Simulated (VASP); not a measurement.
An input for Quantum ESPRESSO's pw.x (written as the equivalent of a VASP run, and not itself run):

```
&CONTROL
  calculation = 'scf'
  pseudo_dir = './pseudo'
  outdir = './out'
  tprnfor = .true.
  tstress = .true.
/
&SYSTEM
  ibrav = 0
  nat = 3
  ntyp = 2
  ecutwfc = 76
  occupations = 'smearing'
  smearing = 'fermi-dirac'
  degauss = 0.00735
  input_dft = 'pbe'
  noncolin = .true.
  lspinorb = .true.
/
&ELECTRONS
  conv_thr = 7.3e-08
  electron_maxstep = 100
/
ATOMIC_SPECIES
  Al 26.982 Al.upf
  Au 196.967 Au.upf
CELL_PARAMETERS angstrom
     0.0000000    3.0296560    3.0296560
     3.0296560    0.0000000    3.0296560
     3.0296560    3.0296560    0.0000000
ATOMIC_POSITIONS crystal
  Al   0.2500000  0.2500000  0.2500000
  Al   0.7500000  0.7500000  0.7500000
  Au   0.0000000  0.0000000  0.0000000
K_POINTS automatic
  6 6 6 0 0 0
```

Question: Translate this input to VASP (INCAR, KPOINTS, POSCAR, choice of POTCAR).

Answer: This is not unique; one that fits is 
POSCAR:
```
Al2Au
4.2845810
  0.0000000000   0.7071067159   0.7071067159
  0.7071067159   0.0000000000   0.7071067159
  0.7071067159   0.7071067159   0.0000000000
Al Au
2 1
Cart
  0.3535533580   0.3535533580   0.3535533580
  1.0606600739   1.0606600739   1.0606600739
  0.0000000000   0.0000000000   0.0000000000
```

### INCAR
```
# general
SYSTEM       =Al2Au
PREC         =Accurate
ENCUT        =300
LREAL        =F   # projection in real space or not
LASPH        =T   # aspherical one-centre terms

# electronic loop
EDIFF        =1E-6
NELM         =100   # most electronic steps
ALGO         =Normal
LMAXMIX      =6   # l cut-off of mixed one-centre charges

# smearing
ISMEAR       =-1
SIGMA        =0.1   # width (eV)

# functional
GGA          =PE   # PBE
GGA_COMPAT   =F

# spin
MAGMOM       =0.0 0.0 0.0 0.0 0.0 0.0 0.0 0.0 0.0
LSORBIT      =T
LNONCOLLINEAR=T

# ions
ISIF         =2   # forces and stress, cell fixed

# output
LWAVE        =F
LCHARG       =F
LORBIT       =11   # lm-projected
```

KPOINTS:
```
Automatic
0
Gamma
 6 6 6
0 0 0
```

POTCAR, in this order: Al Au (PBE.64 set). Program: vasp_ncl.

Limits of the translation: the potentials are each code's own (VASP's PAW set, PseudoDojo norm-conserving files, fully relativistic, in pw.x), so ENCUT and ecutwfc are chosen apart and not converted; conv_thr bounds pw.x's estimated SCF error, while EDIFF bounds the energy change between steps.

The structure comes from a computed database's Al2Au entry; how it stands against other phases isn't given here. The cell was not relaxed at this level. The run is one of a series of settings (GGA_COMPAT = .FALSE., LNONCOLLINEAR = .TRUE., LSORBIT = .TRUE., MAGMOM = 0.0 0.0 0.0 0.0 0.0 0.0 0.0 0.0 0.0, program vasp_ncl against the base run), some of them coarse on purpose.
